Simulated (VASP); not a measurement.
# Ti3Ag5 (I4/mmm) in VASP: a series of runs

Runs on Ti3Ag5. Level: PBEsol. Tasks: single point, relaxation of cell and atoms.

Everything below comes from runs of VASP 6.6.1. Logs are shortened: lines on timing, memory, paths and dates and some standing lists are left out, and cuts for length are marked.

### 1 The cell of the first run

Symmetry: I4/mmm, No. 139, tetragonal system. The conventional cell has a = 5.609 Å, b = 5.609 Å, c = 8.412 Å, α = 90.00°, β = 90.00°, γ = 90.00°. Ag (site symmetry 2/m) has 6 Ag at 2.80 to 2.89 Å and 6 Ti at 2.89 Å within 3.7 Å. Ag (site symmetry 4/mmm) has 4 Ti at 2.80 Å and 8 Ag at 2.89 Å within 3.7 Å. Ti (site symmetry mmm) has 10 Ag at 2.80 to 2.89 Å and 2 Ti at 2.80 Å within 3.7 Å. Ti (site symmetry 4/mmm) has 4 Ti at 2.80 Å and 8 Ag at 2.89 Å within 3.7 Å.

### 2 Single point, PBEsol

File INCAR:

```
SYSTEM = Ti3Ag5
PREC     = Accurate       ! precision mode
ENCUT    = 520            ! plane-wave cutoff, eV
EDIFF    = 1E-7           ! SCF threshold, eV
ISMEAR   = -1             ! smearing method
SIGMA    = 0.05           ! smearing width, eV
LREAL    = .FALSE.        ! projectors in reciprocal space
LASPH    = .TRUE.         ! aspherical terms in the spheres
NELM     = 100            ! most SCF steps
ALGO     = Normal         ! electronic algorithm
ISIF     = 2              ! what is computed and relaxed
LWAVE    = .FALSE.        ! write WAVECAR
LCHARG   = .FALSE.        ! write CHGCAR
GGA      = PS             ! functional
NBANDS   = 56             ! bands
```

File KPOINTS:

```
Automatic mesh
0
G
  5 5 5
  0 0 0
```

File POSCAR:

```
Ti3Ag5
1.0
    0.0000000000      3.9664315051      4.2058233669
    3.9664315051      0.0000000000      4.2058233669
    3.9664315051      3.9664315051      0.0000000000
Ag Ti
5 3
Direct
    0.0000000000      0.0000000000      0.0000000000
    0.0000000000      0.0000000000      0.5000000000
    0.0000000000      0.5000000000      0.0000000000
    0.5000000000      0.5000000000      0.0000000000
    0.5000000000      0.5000000000      0.5000000000
    0.0000000000      0.5000000000      0.5000000000
    0.5000000000      0.0000000000      0.0000000000
    0.5000000000      0.0000000000      0.5000000000
```

Potentials or basis: VASP PAW PBE potentials, release 64 (Ag, Ti_sv).

Launch:

```
$ cat potpaw_PBE.64/Ag/POTCAR potpaw_PBE.64/Ti_sv/POTCAR > POTCAR
$ mpirun -np 1 vasp_std > vasp.out
```

OUTCAR:

```text
SYSTEM = Ti3Ag5
   PREC = Accurate
   ENCUT = 520
   EDIFF = 1E-7
   ISMEAR = -1
   LREAL = .FALSE.
   LASPH = .TRUE.
   NELM = 100
   ISIF = 2
   GGA = PS

 ion  position               nearest neighbor table
   1  0.000  0.000  0.000-   2 2.80   2 2.80   4 2.80   4 2.80   6 2.89   8 2.89   3 2.89   7 2.89
                             6 2.89   3 2.89   7 2.89   8 2.89
   2  0.000  0.000  0.500-   1 2.80   1 2.80   5 2.80   5 2.80   3 2.89   7 2.89   3 2.89   8 2.89
                             6 2.89   6 2.89   7 2.89   8 2.89
   3  0.000  0.500  0.000-   6 2.80   6 2.80   7 2.80   7 2.80   5 2.89   4 2.89   1 2.89   2 2.89
                             1 2.89   4 2.89   5 2.89   2 2.89
   4  0.500  0.500  0.000-   5 2.80   5 2.80   1 2.80   1 2.80   6 2.89   8 2.89   7 2.89   7 2.89
                             8 2.89   3 2.89   3 2.89   6 2.89
   5  0.500  0.500  0.500-   4 2.80   4 2.80   2 2.80   2 2.80   6 2.89   7 2.89   8 2.89   7 2.89
                             8 2.89   3 2.89   3 2.89   6 2.89
   6  0.000  0.500  0.500-   3 2.80   3 2.80   8 2.80   8 2.80   2 2.89   4 2.89   1 2.89   2 2.89
                             5 2.89   4 2.89   5 2.89   1 2.89
   7  0.500  0.000  0.000-   8 2.80   8 2.80   3 2.80   3 2.80   5 2.89   4 2.89   1 2.89   4 2.89
                             5 2.89   1 2.89   2 2.89   2 2.89
   8  0.500  0.000  0.500-   7 2.80   7 2.80   6 2.80   6 2.80   4 2.89   5 2.89   4 2.89   5 2.89
                             2 2.89   1 2.89   2 2.89   1 2.89

  LATTYP: Found a body centered tetragonal cell.
 ALAT       =     5.6093812287
 C/A-ratio  =     1.4995676690

  Lattice vectors:

 A1 = (  -3.9664315051,   0.0000000000,   4.2058233669)
 A2 = (   3.9664315051,   0.0000000000,   4.2058233669)
 A3 = (   0.0000000000,   3.9664315051,  -4.2058233669)

Analysis of symmetry for initial positions (statically):
=====================================================================
 Subroutine PRICEL returns:
 Original cell was already a primitive cell.

 Routine SETGRP: Setting up the symmetry group for a
 body centered tetragonal supercell.

 Subroutine GETGRP returns: Found 16 space group operations
 (whereof  4 operations were pure point group operations)
 out of a pool of 16 trial point group operations.

The static configuration has the point symmetry C_2h.
 The point group associated with its full space group is D_4h.

Analysis of symmetry for dynamics (positions and initial velocities):
=====================================================================
 Subroutine PRICEL returns:
 Original cell was already a primitive cell.

 Routine SETGRP: Setting up the symmetry group for a
 body centered tetragonal supercell.

 Subroutine GETGRP returns: Found 16 space group operations
 (whereof  4 operations were pure point group operations)
 out of a pool of 16 trial point group operations.

The dynamic configuration has the point symmetry C_2h.
 The point group associated with its full space group is D_4h.

 Subroutine INISYM returns: Found 16 space group operations
 (whereof  4 operations are pure point group operations),
 and found     1 'primitive' translations

----------------------------------------------------------------------------------------

                                     Primitive cell

  volume of cell :     132.3369

  direct lattice vectors                    reciprocal lattice vectors
     0.000000000  3.966431505  4.205823367    -0.126057893  0.126057893  0.118882786
     3.966431505  0.000000000  4.205823367     0.126057893 -0.126057893  0.118882786
     3.966431505  3.966431505  0.000000000     0.126057893  0.126057893 -0.118882786

  length of vectors
     5.781135622  5.781135622  5.609381229     0.214276228  0.214276228  0.214276228

  position of ions in fractional coordinates (direct lattice)
     0.000000000  0.000000000  0.000000000
     0.000000000  0.000000000  0.500000000
     0.000000000  0.500000000  0.000000000
     0.500000000  0.500000000  0.000000000
     0.500000000  0.500000000  0.500000000
     0.000000000  0.500000000  0.500000000
     0.500000000  0.000000000  0.000000000
     0.500000000  0.000000000  0.500000000

  ion indices of the primitive-cell ions
   primitive index   ion index
                 1           1
                 2           2
                 3           3
                 4           4
                 5           5
                 6           6
                 7           7
                 8           8

----------------------------------------------------------------------------------------

 KPOINTS: Automatic mesh

Automatic generation of k-mesh.
 Grid dimensions read from file:
 generate k-points for:    5    5    5

 Generating k-lattice:

  Cartesian coordinates                     Fractional coordinates (reciprocal lattice)
    -0.025211579  0.025211579  0.023776557     0.200000000  0.000000000  0.000000000
     0.025211579 -0.025211579  0.023776557     0.000000000  0.200000000  0.000000000
     0.025211579  0.025211579 -0.023776557    -0.000000000 -0.000000000  0.200000000

  Length of vectors
     0.042855246  0.042855246  0.042855246

  Shift w.r.t. Gamma in fractional coordinates (k-lattice)
     0.000000000  0.000000000  0.000000000

 Subroutine IBZKPT returns following result:
 ===========================================

 Found     18 irreducible k-points:

 Following reciprocal coordinates:
            Coordinates               Weight
  0.000000  0.000000  0.000000      1.000000
  0.200000  0.000000  0.000000      8.000000
  0.400000 -0.000000  0.000000      8.000000
  0.200000  0.200000  0.000000      2.000000
  0.400000  0.200000  0.000000      8.000000
 -0.400000  0.200000  0.000000      8.000000
[... 10 lines left out ...]
 -0.400000  0.000000  0.400000      8.000000
 -0.400000  0.200000  0.400000      8.000000
   k-points           NKPTS =     18   k-points in BZ     NKDIM =     18   number of bands    NBANDS=     56
   number of dos      NEDOS =    301   number of ions     NIONS =      8
   total plane-waves  NPLWV =  96768
   dimension x,y,z NGX =    48 NGY =   48 NGZ =   42
   dimension x,y,z NGXF=    96 NGYF=   96 NGZF=   84
   ions per type =               5   3
   NGX,Y,Z   is equivalent  to a cutoff of  13.80, 13.80, 12.45 a.u.
   NGXF,Y,Z  is equivalent  to a cutoff of  27.61, 27.61, 24.90 a.u.
 SYSTEM =  Ti3Ag5
   PREC   = accura    normal or accurate (medium, high low for compatibility)
   ISTART =      0    job   : 0-new  1-cont  2-samecut
   ICHARG =      2    charge: 1-file 2-atom 10-const
   ISPIN  =      1    spin polarized calculation?
   LNONCOLLINEAR =      F non collinear calculations
   LSORBIT =      F    spin-orbit coupling
   LASPH  =      T    aspherical Exc in radial PAW
   ENCUT  =  520.0 eV  38.22 Ry    6.18 a.u.  10.75 10.75 10.43*2*pi/ulx,y,z
   NELM   =    100;   NELMIN=  2; NELMDL= -5     # of ELM steps
   EDIFF  = 0.1E-06   stopping-criterion for ELM
   LREAL  =      F    real-space projection
   EDIFFG = 0.1E-05   stopping-criterion for IOM
   NSW    =      0    number of steps for IOM
   IBRION =     -1    ionic relax: 0-MD 1-quasi-New 2-CG
   NFREE  =      0    steps in history (QN), initial steepest desc. (CG)
   ISIF   =      2    stress and relaxation
   ISYM   =      2    0-nonsym 1-usesym 2-fastsym
   POTIM  = 0.5000    time-step for ionic-motion
   TEBEG  =    0.0;   TEEND  =   0.0 temperature during run
   PSTRESS=    0.0 pullay stress
   NELECT =      91.0000    total number of electrons
   NUPDOWN=      -1.0000    fix difference up-down
   EMIN   =  10.00;   EMAX   =-10.00  energy-range for DOS
   EFERMI =   0.00;   METHOD = LEGACY
   ISMEAR =    -1;   SIGMA  =   0.05  broadening in eV -4-tet -1-fermi 0-gaus
   EFERMI_NEDOS =   21; number of points for ismear=-14 and -15
   IALGO  =     38    algorithm
   IMIX   =      4    mixing-type and parameters
     AMIX     =   0.40;   BMIX     =  1.00
     AMIX_MAG =   1.60;   BMIX_MAG =  1.00
  volume/ion in A,a.u.               =      16.54       111.63
  Fermi-wavevector in a.u.,A,eV,Ry     =   1.444979  2.730615 28.408494  2.087965
  Thomas-Fermi vector in A             =   2.563213
   LORBIT       =      0    0 simple, 1 ext, 2 COOP (PROOUT), +10 PAW based schemes
   GGA     = PS    functional components
   LHFCALC =     F    Hartree Fock is set to
   AEXX    =    0.0000 exact exchange contribution
   IVDW    =     0    specifies the selected vdW correction
   LEPSILON=     F    determine dielectric tensor
   LRPA    =     F    only Hartree local field effects (RPA)
 non-spin polarized calculation
  energy-cutoff  :      520.00
  volume of cell :      132.34
 maximum number of plane-waves:      3591
 NGX is ok and might be reduce to    48
   NGX = 21   NGY = 21   NGZ = 21

 number of electron      91.0000008 magnetization

 Free energy of the ion-electron system (eV)
  ---------------------------------------------------
  ext. energy  EPLUGINS =         0.00000000
  ---------------------------------------------------
  free energy    TOTEN  =       -40.56508828 eV

  energy without entropy =      -40.48224459  energy(sigma->0) =      -40.52366644

 E-fermi :   8.9933     XC(G=0): -12.3388

 val. band max:        8.9907786229   @ k =   0.4000   0.4000   0.0000
 cond. band min:       9.0208422454   @ k =  -0.4000   0.0000   0.4000
 fundamental gap:      0.0300636224
 Fermi energy:         8.9933280377

 k-point     1 :       0.0000    0.0000    0.0000
  band No.  band energies     occupation
      1     -48.0794      2.00000
      2     -48.0744      2.00000
      3     -47.5680      2.00000
      4     -24.5572      2.00000
      5     -24.5572      2.00000
      6     -24.5430      2.00000
[... 48 lines left out ...]
     55      11.0870      0.00000
     56      11.1245      0.00000

 k-point     2 :       0.2000    0.0000    0.0000
  band No.  band energies     occupation
      1     -48.0786      2.00000
      2     -48.0745      2.00000
      3     -47.5686      2.00000
      4     -24.5580      2.00000
      5     -24.5568      2.00000
      6     -24.5433      2.00000
[... 48 lines left out ...]
     55      11.2780      0.00000
     56      11.2943      0.00000

 k-point     3 :       0.4000   -0.0000    0.0000
  band No.  band energies     occupation
      1     -48.0771      2.00000
      2     -48.0750      2.00000
      3     -47.5696      2.00000
      4     -24.5596      2.00000
      5     -24.5562      2.00000
      6     -24.5441      2.00000
[... 818 lines left out ...]
 k-point    17 :      -0.4000    0.0000    0.4000
  band No.  band energies     occupation
      1     -48.0753      2.00000
      2     -48.0751      2.00000
      3     -47.5714      2.00000
      4     -24.5655      2.00000
      5     -24.5519      2.00000
      6     -24.5459      2.00000
[... 48 lines left out ...]
     55      10.8084      0.00000
     56      11.1368      0.00000

 k-point    18 :      -0.4000    0.2000    0.4000
  band No.  band energies     occupation
      1     -48.0755      2.00000
      2     -48.0749      2.00000
      3     -47.5714      2.00000
      4     -24.5654      2.00000
      5     -24.5518      2.00000
      6     -24.5434      2.00000
[... 48 lines left out ...]
     55      10.6849      0.00000
     56      10.7617      0.00000

------------------------ aborting loop because EDIFF is reached ----------------------------------------

  FORCE on cell =-STRESS in cart. coord.  units (eV):
  Direction    XX          YY          ZZ          XY          YZ          ZX
  --------------------------------------------------------------------------------------
  -------------------------------------------------------------------------------------
  Total       -0.1316125     -0.1316125     -0.1229382      0.0000000      0.0000000      0.0000000
  in kB       -1.5934072     -1.5934072     -1.4883886      0.0000000      0.0000000      0.0000000
  external PRESSURE =      -1.5584010 kB  Pullay stress =       0.0000000 kB

 VOLUME and BASIS-vectors are now :
 -----------------------------------------------------------------------------
  energy-cutoff  :      520.00
  volume of cell :      132.34
      direct lattice vectors                 reciprocal lattice vectors
     0.000000000  3.966431505  4.205823367    -0.126057893  0.126057893  0.118882786
     3.966431505  0.000000000  4.205823367     0.126057893 -0.126057893  0.118882786
     3.966431505  3.966431505  0.000000000     0.126057893  0.126057893 -0.118882786

 POSITION                                       TOTAL-FORCE (eV/Angst)
 -----------------------------------------------------------------------------------
      0.00000      0.00000      0.00000        -0.000000      0.000000      0.000000
      1.98322      1.98322      0.00000         0.000000     -0.000000     -0.000000
      1.98322      0.00000      2.10291         0.000000     -0.000000     -0.000000
      1.98322      1.98322      4.20582        -0.000000      0.000000     -0.000000
      3.96643      3.96643      4.20582         0.000000     -0.000000     -0.000000
      3.96643      1.98322      2.10291         0.000000      0.000000     -0.000000
      0.00000      1.98322      2.10291         0.000000     -0.000000     -0.000000
      1.98322      3.96643      2.10291         0.000000     -0.000000     -0.000000
 -----------------------------------------------------------------------------------
    total drift:                                0.000000      0.000000      0.000000

  FREE ENERGIE OF THE ION-ELECTRON SYSTEM (eV)
  ---------------------------------------------------
  free  energy   TOTEN  =       -40.5650882840 eV

  energy  without entropy=      -40.4822445924  energy(sigma->0) =      -40.52366644
```

It took 3.8 min on 1 thread of AMD EPYC 7R13, shared host; peak memory 0.32 GiB.

Results:

```
Free energy            : -40.5651 eV
Pressure               : -0.2 GPa
Band gap on the k mesh : zero (an odd number of electrons rules out a gap without spin polarisation)
```

Levels at points of the mesh, in eV from the Fermi level:
```tsv
k point	band 43	band 44	band 45	band 46	band 47	band 48	band 49	band 50
(0.00, 0.00, 0.00)	-0.57	-0.48	-0.22	-0.22	-0.20	0.21	1.05	1.42
```

Caveat: the PAW data sets were made with another functional, which shifts forces and pressure a little.

### 3 Relaxation of cell and atoms, PBEsol

File INCAR:

```
PREC = Accurate ; ENCUT = 600
EDIFF = 1E-7 ; ISMEAR = -1
SIGMA = 0.05 ; LREAL = F
LASPH = T ; NELM = 80
ALGO = Normal ; ISIF = 3
LWAVE = F ; LCHARG = F
GGA = PS ; IBRION = 2
NSW = 60 ; EDIFFG = -0.01
```

File KPOINTS:

```
regular mesh
0
Gamma
  5 5 5
```

POSCAR is that of step 2.

Potentials or basis: VASP PAW PBE potentials, release 64 (Ag, Ti_sv).

Launch:

```
$ cat potpaw_PBE.64/Ag/POTCAR potpaw_PBE.64/Ti_sv/POTCAR > POTCAR
$ mpirun -np 1 vasp_std > vasp.out
```

Run time: 9.5 min. Hardware: 1 thread of AMD EPYC 7R13, shared host; peak memory 0.38 GiB.

It converged, with:

```yaml
Free_energy: -40.5653 eV
Relaxed_volume: 16.52 Å³/atom
Relaxed_cell: a = 5.779 Å, b = 5.779 Å, c = 5.607 Å, α = 60.98°, β = 60.98°, γ = 58.04°
Space_group_after_relaxing_to_0.1_Å: I4/mmm (No. 139)
Energy_gained_by_relaxing: 0.0 meV/atom
Ionic_steps: 3
Pressure_after_relaxing: 0.0 GPa
Band_gap_on_the_k_mesh: zero (an odd number of electrons rules out a gap without spin polarisation)
```

Final structure:
```cif
data_structure
_symmetry_space_group_name_H-M 'P 1'
_symmetry_Int_Tables_number 1
_cell_length_a 5.7787
_cell_length_b 5.7787
_cell_length_c 5.6069
_cell_angle_alpha 60.979
_cell_angle_beta 60.979
_cell_angle_gamma 58.043
_cell_volume 132.16
loop_
_atom_site_label
_atom_site_type_symbol
_atom_site_fract_x
_atom_site_fract_y
_atom_site_fract_z
_atom_site_occupancy
Ag1 Ag 0.00000 0.00000 0.00000 1
Ag2 Ag 0.00000 0.00000 0.50000 1
Ag3 Ag 0.00000 0.50000 0.00000 1
Ag4 Ag 0.50000 0.50000 0.00000 1
Ag5 Ag 0.50000 0.50000 0.50000 1
Ti1 Ti 0.00000 0.50000 0.50000 1
Ti2 Ti 0.50000 0.00000 0.00000 1
Ti3 Ti 0.50000 0.00000 0.50000 1
```

Levels at points of the mesh, in eV from the Fermi level:
```csv
k point,band 42,band 43,band 44,band 45,band 46,band 47,band 48,band 49,band 50,band 51
"(0.00, 0.00, 0.00)",-0.58,-0.57,-0.48,-0.22,-0.22,-0.20,0.21,1.05,1.43,1.43
```

Caveat: the PAW data sets were made with another functional, which shifts forces and pressure a little.

The gap in the log of VASP goes by the Fermi energy; the results here count the filled bands.